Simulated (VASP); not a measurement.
# RbAcTe2 (R-3m) in VASP: single point with PBEsol

Aim: the single point of RbAcTe2 with PBEsol.

All numbers are computed with VASP 6.6.1; they aren't measurements. Logs are shortened: lines on timing, memory, paths and dates and some standing lists are left out, and cuts for length are marked.

## Step 1: The cell of the first run

The structure is trigonal, space group R-3m (No. 166). The conventional cell has a = 4.804 Å, b = 4.804 Å, c = 25.237 Å, α = 90.00°, β = 90.00°, γ = 120.00°. Within 5.1 Å of Rb (site symmetry -3m) lie 6 Te at 3.67 Å and 6 Rb at 4.80 Å and 6 Ac at 5.04 Å. Ac (site symmetry -3m) has 6 Te at 3.31 Å within 4.4 Å. Te (site symmetry 3m) has 3 Ac at 3.31 Å and 3 Rb at 3.67 Å and 3 Te at 4.56 Å within 4.6 Å.

## Step 2: Single point, PBEsol

Input file POSCAR:

```
RbAcTe2
1.0
    2.4019765532      1.3867818096      8.4124414387
   -2.4019765532      1.3867818096      8.4124414387
    0.0000000000     -2.7735636192      8.4124414387
Rb Ac Te
1 1 2
Direct
    0.5000000000      0.5000000000      0.5000000000
    0.0000000000      0.0000000000      0.0000000000
    0.2616174496      0.2616174496      0.2616174496
    0.7383825504      0.7383825504      0.7383825504
```

Input file INCAR.step1:

```
SYSTEM = RbAcTe2
PREC = Accurate ; ENCUT = 520
EDIFF = 1E-6 ; ISMEAR = 0
SIGMA = 0.05 ; LREAL = .FALSE.
LASPH = .TRUE. ; NELM = 100
ALGO = Normal ; ISIF = 2
LWAVE = .FALSE. ; LCHARG = .TRUE.
LMAXMIX = 6 ; GGA = PS
NBANDS = 24
```

Input file KPOINTS.step1:

```
regular mesh
0
G
  6 6 6
  0 0 0
```

Input file INCAR.step2:

```
SYSTEM = RbAcTe2
PREC = Accurate ; ENCUT = 520
EDIFF = 1E-6 ; ISMEAR = -5
SIGMA = 0.05 ; LREAL = .FALSE.
LASPH = .TRUE. ; NELM = 100
ALGO = Normal ; ISIF = 2
LWAVE = .FALSE. ; LCHARG = .FALSE.
LMAXMIX = 6 ; GGA = PS
LORBIT = 11 ; NEDOS = 1001
ICHARG = 11
```

Input file KPOINTS.step2:

```
regular mesh
0
G
  9 9 9
  0 0 0
```

Potentials or basis: VASP PAW PBE potentials, release 64 (Rb_sv, Ac, Te).

Launch:

```
cat potpaw_PBE.64/Rb_sv/POTCAR potpaw_PBE.64/Ac/POTCAR potpaw_PBE.64/Te/POTCAR > POTCAR
cp INCAR.step1 INCAR
cp KPOINTS.step1 KPOINTS
mpirun -np 1 vasp_std > vasp.out
cp INCAR.step2 INCAR
cp KPOINTS.step2 KPOINTS
mpirun -np 1 vasp_std > vasp.out
```

OUTCAR:

```text
SYSTEM = RbAcTe2
   PREC = Accurate
   ENCUT = 520
   EDIFF = 1E-6
   ISMEAR = -5
   LREAL = .FALSE.
   LASPH = .TRUE.
   NELM = 100
   ISIF = 2
   GGA = PS
   LORBIT = 11
   ICHARG = 11

 ion  position               nearest neighbor table
   1  0.500  0.500  0.500-   3 3.67   3 3.67   4 3.67   4 3.67   3 3.67   4 3.67
   2  0.000  0.000  0.000-   4 3.31   4 3.31   3 3.31   3 3.31   4 3.31   3 3.31
   3  0.262  0.262  0.262-   2 3.31   2 3.31   2 3.31   1 3.67   1 3.67   1 3.67
   4  0.738  0.738  0.738-   2 3.31   2 3.31   2 3.31   1 3.67   1 3.67   1 3.67

  LATTYP: Found a trigonal (rhomboedric) cell.
 ALAT       =     8.8578680341
 COS(alpha) =     0.8529350731

  Lattice vectors:

 A1 = (   2.4019765532,   1.3867818096,   8.4124414387)
 A2 = (  -2.4019765532,   1.3867818096,   8.4124414387)
 A3 = (   0.0000000000,  -2.7735636192,   8.4124414387)

Analysis of symmetry for initial positions (statically):
=====================================================================
 Subroutine PRICEL returns:
 Original cell was already a primitive cell.

 Routine SETGRP: Setting up the symmetry group for a
 trigonal (rhombohedral) supercell.

 Subroutine GETGRP returns: Found 12 space group operations
 (whereof 12 operations were pure point group operations)
 out of a pool of 12 trial point group operations.

The static configuration has the point symmetry D_3d.

Analysis of symmetry for dynamics (positions and initial velocities):
=====================================================================
 Subroutine PRICEL returns:
 Original cell was already a primitive cell.

 Routine SETGRP: Setting up the symmetry group for a
 trigonal (rhombohedral) supercell.

 Subroutine GETGRP returns: Found 12 space group operations
 (whereof 12 operations were pure point group operations)
 out of a pool of 12 trial point group operations.

The dynamic configuration has the point symmetry D_3d.

 Subroutine INISYM returns: Found 12 space group operations
 (whereof 12 operations are pure point group operations),
 and found     1 'primitive' translations

----------------------------------------------------------------------------------------

                                     Primitive cell

  volume of cell :     168.1319

  direct lattice vectors                    reciprocal lattice vectors
     2.401976553  1.386781810  8.412441439     0.208161899  0.120182328  0.039623852
    -2.401976553  1.386781810  8.412441439    -0.208161899  0.120182328  0.039623852
     0.000000000 -2.773563619  8.412441439     0.000000000 -0.240364657  0.039623852

  length of vectors
     8.857868034  8.857868034  8.857868034     0.243608739  0.243608739  0.243608739

  position of ions in fractional coordinates (direct lattice)
     0.500000000  0.500000000  0.500000000
     0.000000000  0.000000000  0.000000000
     0.261617450  0.261617450  0.261617450
     0.738382550  0.738382550  0.738382550

  ion indices of the primitive-cell ions
   primitive index   ion index
                 1           1
                 2           2
                 3           3
                 4           4

----------------------------------------------------------------------------------------

 KPOINTS: regular mesh

Automatic generation of k-mesh.
 Grid dimensions read from file:
 generate k-points for:    9    9    9

 Generating k-lattice:

  Cartesian coordinates                     Fractional coordinates (reciprocal lattice)
     0.023129100  0.013353592  0.004402650     0.111111111 -0.000000000  0.000000000
    -0.023129100  0.013353592  0.004402650    -0.000000000  0.111111111  0.000000000
     0.000000000 -0.026707184  0.004402650     0.000000000  0.000000000  0.111111111

  Length of vectors
     0.027067638  0.027067638  0.027067638

  Shift w.r.t. Gamma in fractional coordinates (k-lattice)
     0.000000000  0.000000000  0.000000000

 TETIRR: Found    369 inequivalent tetrahedra from     4374

 Subroutine IBZKPT returns following result:
 ===========================================

 Found     85 irreducible k-points:

 Following reciprocal coordinates:
            Coordinates               Weight
  0.000000  0.000000  0.000000      1.000000
  0.111111  0.000000 -0.000000      6.000000
  0.222222  0.000000 -0.000000      6.000000
  0.333333  0.000000 -0.000000      6.000000
  0.444444  0.000000 -0.000000      6.000000
  0.111111  0.111111 -0.000000      6.000000
[... 16 lines left out ...]
 -0.333333  0.333333  0.000000      6.000000
  0.444444  0.444444 -0.000000      6.000000
 [... further k-points ...]
   k-points           NKPTS =     85   k-points in BZ     NKDIM =     85   number of bands    NBANDS=     20
   number of dos      NEDOS =   1001   number of ions     NIONS =      4
   total plane-waves  NPLWV = 343000
   dimension x,y,z NGX =    70 NGY =   70 NGZ =   70
   dimension x,y,z NGXF=   140 NGYF=  140 NGZF=  140
   ions per type =               1   1   2
   NGX,Y,Z   is equivalent  to a cutoff of  13.14, 13.14, 13.14 a.u.
   NGXF,Y,Z  is equivalent  to a cutoff of  26.28, 26.28, 26.28 a.u.
 SYSTEM =  RbAcTe2
   PREC   = accura    normal or accurate (medium, high low for compatibility)
   ISTART =      0    job   : 0-new  1-cont  2-samecut
   ICHARG =     11    charge: 1-file 2-atom 10-const
   ISPIN  =      1    spin polarized calculation?
   LNONCOLLINEAR =      F non collinear calculations
   LSORBIT =      F    spin-orbit coupling
   LASPH  =      T    aspherical Exc in radial PAW
   ENCUT  =  520.0 eV  38.22 Ry    6.18 a.u.  16.47 16.47 16.47*2*pi/ulx,y,z
   NELM   =    100;   NELMIN=  2; NELMDL=  0     # of ELM steps
   EDIFF  = 0.1E-05   stopping-criterion for ELM
   LREAL  =      F    real-space projection
   EDIFFG = 0.1E-04   stopping-criterion for IOM
   NSW    =      0    number of steps for IOM
   IBRION =     -1    ionic relax: 0-MD 1-quasi-New 2-CG
   NFREE  =      0    steps in history (QN), initial steepest desc. (CG)
   ISIF   =      2    stress and relaxation
   ISYM   =      2    0-nonsym 1-usesym 2-fastsym
   POTIM  = 0.5000    time-step for ionic-motion
   TEBEG  =    0.0;   TEEND  =   0.0 temperature during run
   PSTRESS=    0.0 pullay stress
   NELECT =      32.0000    total number of electrons
   NUPDOWN=      -1.0000    fix difference up-down
   EMIN   =  10.00;   EMAX   =-10.00  energy-range for DOS
   EFERMI =   0.00;   METHOD = LEGACY
   ISMEAR =    -5;   SIGMA  =   0.05  broadening in eV -4-tet -1-fermi 0-gaus
   EFERMI_NEDOS =   21; number of points for ismear=-14 and -15
   IALGO  =     38    algorithm
   IMIX   =      4    mixing-type and parameters
     AMIX     =   0.40;   BMIX     =  1.00
     AMIX_MAG =   1.60;   BMIX_MAG =  1.00
  volume/ion in A,a.u.               =      42.03       283.65
  Fermi-wavevector in a.u.,A,eV,Ry     =   0.941690  1.779537 12.065382  0.886781
  Thomas-Fermi vector in A             =   2.069226
   LORBIT       =     11    0 simple, 1 ext, 2 COOP (PROOUT), +10 PAW based schemes
   GGA     = PS    functional components
   LHFCALC =     F    Hartree Fock is set to
   AEXX    =    0.0000 exact exchange contribution
   IVDW    =     0    specifies the selected vdW correction
   LEPSILON=     F    determine dielectric tensor
   LRPA    =     F    only Hartree local field effects (RPA)
 non-spin polarized calculation
 Fermi weights with tetrahedron method with Bloechl corrections
  energy-cutoff  :      520.00
  volume of cell :      168.13
 maximum number of plane-waves:      4550
 NGX is ok and might be reduce to    70

 number of electron      32.0000001 magnetization

 Free energy of the ion-electron system (eV)
  ---------------------------------------------------
  ext. energy  EPLUGINS =         0.00000000
  ---------------------------------------------------
  free energy    TOTEN  =       -18.36030559 eV

  energy without entropy =      -18.36030559  energy(sigma->0) =      -18.36030559

 E-fermi :   2.6698     XC(G=0):  -8.3669

 val. band max:        2.6539645416   @ k =   0.0000   0.0000   0.0000
 cond. band min:       4.4269394207   @ k =  -0.4444  -0.4444   0.1111
 fundamental gap:      1.7729748791
 Fermi energy:         2.6698375582

 k-point     1 :       0.0000    0.0000    0.0000
  band No.  band energies     occupation
      1     -31.7716      2.00000
      2     -23.3813      2.00000
      3     -11.7098      2.00000
      4     -11.4448      2.00000
      5     -11.4448      2.00000
      6      -7.6941      2.00000
[... 12 lines left out ...]
     19       5.5317      0.00000
     20       5.6645      0.00000

 k-point     2 :       0.1111    0.0000   -0.0000
  band No.  band energies     occupation
      1     -31.7708      2.00000
      2     -23.3805      2.00000
      3     -11.6948      2.00000
      4     -11.4903      2.00000
      5     -11.4518      2.00000
      6      -7.6825      2.00000
[... 12 lines left out ...]
     19       5.7517      0.00000
     20       5.9377      0.00000

 k-point     3 :       0.2222    0.0000   -0.0000
  band No.  band energies     occupation
      1     -31.7690      2.00000
      2     -23.3787      2.00000
      3     -11.6602      2.00000
      4     -11.5955      2.00000
      5     -11.4695      2.00000
      6      -7.6528      2.00000
[... 12 lines left out ...]
     19       6.1410      0.00000
     20       6.5566      0.00000

 k-point     4 :       0.3333    0.0000   -0.0000
  band No.  band energies     occupation
      1     -31.7670      2.00000
      2     -23.3766      2.00000
      3     -11.7235      2.00000
      4     -11.6024      2.00000
      5     -11.4895      2.00000
      6      -7.7167      2.00000
[... 12 lines left out ...]
     19       6.5824      0.00000
     20       6.6073      0.00000

 k-point     5 :       0.4444    0.0000   -0.0000
  band No.  band energies     occupation
      1     -31.7657      2.00000
      2     -23.3753      2.00000
      3     -11.7938      2.00000
      4     -11.5728      2.00000
      5     -11.5024      2.00000
      6      -7.7722      2.00000
[... 12 lines left out ...]
     19       6.9359      0.00000
     20       7.1263      0.00000
[... 353 lines left out ...]
      6      -7.7084      2.00000
[... 12 lines left out ...]
     19       7.0076      0.00000
     20       7.1379      0.00000

 k-point    22 :      -0.4444    0.3333    0.0000
  band No.  band energies     occupation
      1     -31.7651      2.00000
      2     -23.3747      2.00000
      3     -11.7409      2.00000
      4     -11.6014      2.00000
      5     -11.5618      2.00000
      6      -7.6957      2.00000
[... 12 lines left out ...]
     19       6.6248      0.00000
     20       7.5226      0.00000

 k-point    23 :      -0.3333    0.3333    0.0000
  band No.  band energies     occupation
      1     -31.7647      2.00000
      2     -23.3743      2.00000
      3     -11.6815      2.00000
      4     -11.6813      2.00000
      5     -11.5588      2.00000
      6      -7.6567      2.00000
[... 12 lines left out ...]
     19       6.1730      0.00000
     20       7.4426      0.00000

 k-point    24 :       0.4444    0.4444   -0.0000
  band No.  band energies     occupation
      1     -31.7657      2.00000
      2     -23.3753      2.00000
      3     -11.7945      2.00000
      4     -11.5732      2.00000
      5     -11.5025      2.00000
      6      -7.7300      2.00000
[... 12 lines left out ...]
     19       6.8991      0.00000
     20       7.0984      0.00000

 [... further k-points ...]

------------------------ aborting loop because EDIFF is reached ----------------------------------------

  FORCE on cell =-STRESS in cart. coord.  units (eV):
  Direction    XX          YY          ZZ          XY          YZ          ZX
  --------------------------------------------------------------------------------------
  -------------------------------------------------------------------------------------
  Total        0.0302575      0.0302575      0.0276938      0.0000000      0.0000000      0.0000000
  in kB        0.2883328      0.2883328      0.2639024      0.0000000      0.0000000      0.0000000
  external PRESSURE =       0.2801893 kB  Pullay stress =       0.0000000 kB

 VOLUME and BASIS-vectors are now :
 -----------------------------------------------------------------------------
  energy-cutoff  :      520.00
  volume of cell :      168.13
      direct lattice vectors                 reciprocal lattice vectors
     2.401976553  1.386781810  8.412441439     0.208161899  0.120182328  0.039623852
    -2.401976553  1.386781810  8.412441439    -0.208161899  0.120182328  0.039623852
     0.000000000 -2.773563619  8.412441439     0.000000000 -0.240364657  0.039623852

 POSITION                                       TOTAL-FORCE (eV/Angst)
 -----------------------------------------------------------------------------------
      0.00000      0.00000     12.61866         0.000000      0.000000      0.000000
      0.00000      0.00000      0.00000        -0.000000      0.000000     -0.000000
      0.00000      0.00000      6.60252        -0.000000      0.000000      0.004438
      0.00000      0.00000     18.63480        -0.000000      0.000000     -0.004438
 -----------------------------------------------------------------------------------
    total drift:                               -0.000000     -0.000000     -0.000000

  FREE ENERGIE OF THE ION-ELECTRON SYSTEM (eV)
  ---------------------------------------------------
  free  energy   TOTEN  =       -18.3603055910 eV

  energy  without entropy=      -18.3603055910  energy(sigma->0) =      -18.36030559

 total charge

# of ion       s       p       d       f       tot
--------------------------------------------------
    1        1.941   5.346   0.028   0.000   7.314
    2        2.061   5.624   0.476   0.095   8.256
    3        1.347   2.123   0.006   0.000   3.476
    4        1.347   2.123   0.006   0.000   3.476
--------------------------------------------------
tot          6.695  15.215   0.517   0.095  22.522
```

It took 19 min on 1 thread of Intel Xeon Platinum 8488C (Sapphire Rapids), shared host; peak memory 0.93 GiB.

What came out:

| Item | Value |
| --- | --- |
| Valence electrons inside the program's atomic spheres | Rb 7.31; Ac 8.26; Te 3.48 |

Caveat: the PAW data sets were made with another functional, which shifts forces and pressure a little; spin-orbit coupling is left out, which moves the levels of the heavy elements.
